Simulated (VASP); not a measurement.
Data:

```
CELL_PARAMETERS angstrom
      2.26478     0.00000     0.00000
     -1.13239     1.96136     0.00000
      0.00000     0.00000     3.57410
ATOMIC_POSITIONS crystal
  Be 0.33279 0.66981 0.75034
  Be 0.66721 0.33019 0.24966
```

These are PBE GGA, VASP's PBE PAW potentials (set 64) (plane waves; VASP) values and carry that method's errors. Settings: 300 eV cut-off, 13×13×8 Γ-centred mesh, Gaussian smearing of 0.27 eV, potentials Be.

Estimate the energy per atom (σ→0), largest force, band gap (on the k-mesh) with the smallest direct gap where there is one.

The band gap (on the k-mesh) is none (metal, semimetal or under 0.01 eV) and the energy per atom (σ→0) is -3.763 eV/atom. The largest force comes out as 0.058 eV/Å.

Only differences to runs with the same potentials and settings are physical.

The structure comes from a computed database's Be entry; how it stands against other phases isn't given here. The cell was not relaxed at this level, atoms are displaced from their ideal sites.
